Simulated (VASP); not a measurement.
**A VASP 6.6.1 single-point calculation on InSb**

INCAR

```
NSW = 0
SIGMA = 0.02
NELM = 51
NBANDS = 16
LREAL = .FALSE.
PREC = Accurate
ISMEER = 0
ENCUT = 520
EDIFF = 1E-7
ISIF = 2
ALGO = Normal
IBRION = -1
LWAVE = .FALSE.
METAGGA = R2SCAN
LASPH = .TRUE.
LCHARG = .FALSE.
```

KPOINTS

```
KPOINTS created by Atomic Simulation Environment
0
Gamma
6 6 6
0 0 0
```

POSCAR

```
In Sb
 1.0000000000000000
    -0.0000000000000000    3.2795130080708281    3.2795130080708281
     3.2795130080708281    0.0000000000000000    3.2795130080708281
     3.2795130080708281    3.2795130080708281    0.0000000000000000
 In  Sb
   1   1
Cartesian
  0.0000000000000000  0.0000000000000000 -0.0000000000000000
  1.6397565040354141  1.6397565040354141  1.6397565040354141
```

The recommended PBE PAW datasets give the neutral cell 18 valence electrons.

Command

```
mpirun -np 1 vasp_std
```

OSZICAR

```
N       E                     dE             d eps       ncg     rms          rms(c)
DAV:   1     0.719106886677E+02    0.71911E+02   -0.80341E+03   512   0.115E+03
DAV:   2    -0.439965538072E+02   -0.11591E+03   -0.11263E+03   568   0.287E+02
DAV:   3    -0.516159029673E+02   -0.76193E+01   -0.75910E+01   656   0.768E+01
DAV:   4    -0.518355018183E+02   -0.21960E+00   -0.21947E+00   648   0.148E+01
DAV:   5    -0.518495794549E+02   -0.14078E-01   -0.14077E-01   784   0.307E+00    0.515E+00
DAV:   6    -0.487489407791E+02    0.31006E+01   -0.12755E+00   648   0.204E+01    0.269E+00
DAV:   7    -0.487406973796E+02    0.82434E-02   -0.68995E-02   616   0.251E+00    0.161E+00
DAV:   8    -0.487479932821E+02   -0.72959E-02   -0.26885E-02   640   0.129E+00    0.508E-01
DAV:   9    -0.487480336571E+02   -0.40375E-04   -0.22847E-03   720   0.579E-01    0.197E-01
DAV:  10    -0.487480166341E+02    0.17023E-04   -0.39739E-04   632   0.201E-01    0.632E-02
DAV:  11    -0.487480189572E+02   -0.23231E-05   -0.34068E-05   728   0.813E-02    0.494E-02
DAV:  12    -0.487480216812E+02   -0.27240E-05   -0.57919E-06   600   0.155E-02    0.136E-02
DAV:  13    -0.487480192943E+02    0.23869E-05   -0.25617E-06   696   0.275E-02    0.269E-03
DAV:  14    -0.487480193494E+02   -0.55119E-07   -0.61637E-08   432   0.233E-03
   1 F= -.48748019E+02 E0= -.48748000E+02  d E =-.565505E-04
```

From OUTCAR

```
k-points           NKPTS =     16   k-points in BZ     NKDIM =     16   number of bands    NBANDS=     16

   NELECT =      18.0000    total number of electrons

   dimension x,y,z NGX =    36 NGY =   36 NGZ =   36
   dimension x,y,z NGXF=    72 NGYF=   72 NGZF=   72

  energy-cutoff  :      520.00
  volume of cell :       70.54
      direct lattice vectors                 reciprocal lattice vectors
     0.000000000  3.279513008  3.279513008    -0.152461661  0.152461661  0.152461661
     3.279513008  0.000000000  3.279513008     0.152461661 -0.152461661  0.152461661
     3.279513008  3.279513008  0.000000000     0.152461661  0.152461661 -0.152461661

 k-points in reciprocal lattice and weights: KPOINTS created by Atomic Simulation Env
   0.00000000  0.00000000  0.00000000       0.005
   0.16666667  0.00000000  0.00000000       0.037
   0.33333333  0.00000000  0.00000000       0.037
   0.50000000  0.00000000  0.00000000       0.019
   0.16666667  0.16666667  0.00000000       0.028
   0.33333333  0.16666667  0.00000000       0.111
   0.50000000  0.16666667  0.00000000       0.111
  -0.33333333  0.16666667  0.00000000       0.111
   ...

 E-fermi :   4.5520

 k-point     1 :       0.0000    0.0000    0.0000
  band No.  band energies     occupation
      1     -10.4880      2.00000
      2     -10.4880      2.00000
      3     -10.4880      2.00000
      4     -10.3972      2.00000
      5     -10.3972      2.00000
      6      -6.3413      2.00000
      7       4.5421      1.73298
      8       4.5421      1.73298
      9       4.5421      1.73284
     10       4.5543      0.80121
     11       7.7606      0.00000
     12       7.7606      0.00000
     13       7.7606      0.00000
     14      10.6813      0.00000
     15      13.1687      0.00000
     16      13.1687      0.00000

 k-point     2 :       0.1667    0.0000    0.0000
  band No.  band energies     occupation
      1     -10.4992      2.00000
      2     -10.4828      2.00000
      3     -10.4828      2.00000
      4     -10.3974      2.00000
      5     -10.3974      2.00000
      6      -6.0918      2.00000
      7       2.1265      2.00000
      8       4.2167      2.00000
      9       4.2167      2.00000
     10       5.7177      0.00000
     11       8.2122      0.00000
     12       8.2122      0.00000
     13       8.5200      0.00000
     14      11.7871      0.00000
     15      12.2509      0.00000
     16      12.2509      0.00000

 k-point     3 :       0.3333    0.0000    0.0000
  band No.  band energies     occupation
      1     -10.5210      2.00000
      2     -10.4735      2.00000
      3     -10.4735      2.00000
      4     -10.3968      2.00000
      5     -10.3968      2.00000
      6      -5.4499      2.00000
      7      -0.0552      2.00000
      8       3.7402      2.00000
      9       3.7402      2.00000
     10       5.4623      0.00000
     11       8.6291      0.00000
     12       8.6292      0.00000
     13      10.6425      0.00000
     14      11.7016      0.00000
     15      12.6749      0.00000
     16      12.6749      0.00000

 ...

  Total       -0.0125096     -0.0125096     -0.0125096      0.0000000      0.0000000     -0.0000000
  in kB       -0.2841153     -0.2841153     -0.2841153      0.0000000      0.0000000     -0.0000000
  external PRESSURE =      -0.2841153 kB  Pullay stress =       0.0000000 kB

 POSITION                                       TOTAL-FORCE (eV/Angst)
 -----------------------------------------------------------------------------------
      0.00000      0.00000      0.00000        -0.000000      0.000000      0.000000
      1.63976      1.63976      1.63976         0.000000     -0.000000     -0.000000
 -----------------------------------------------------------------------------------
    total drift:                               -0.000001     -0.000001     -0.000001

  FREE ENERGIE OF THE ION-ELECTRON SYSTEM (eV)
  ---------------------------------------------------
  free  energy   TOTEN  =       -48.7480193494 eV

  energy  without entropy=      -48.7479627989  energy(sigma->0) =      -48.74800050
```

It converged. Results: gap between bands v and c on the k mesh 0.01 eV; least direct gap on the k mesh 0.01 eV; pressure 0.0 GPa. Band v is the last that the valence electrons fill when counted band by band, and c is the next.

One setting is odd (misspelt tag), but here it hardly changes the result.

On sound settings r²SCAN gives a gap of 0.01 eV on its mesh and a pressure of 0.0 GPa for the intended cell. This run's energy (σ→0) differs from it by 0 meV an atom.

The run took about 70 s on one core of a shared host (Intel Xeon Platinum 8488C) and held 0.22 GiB at most.
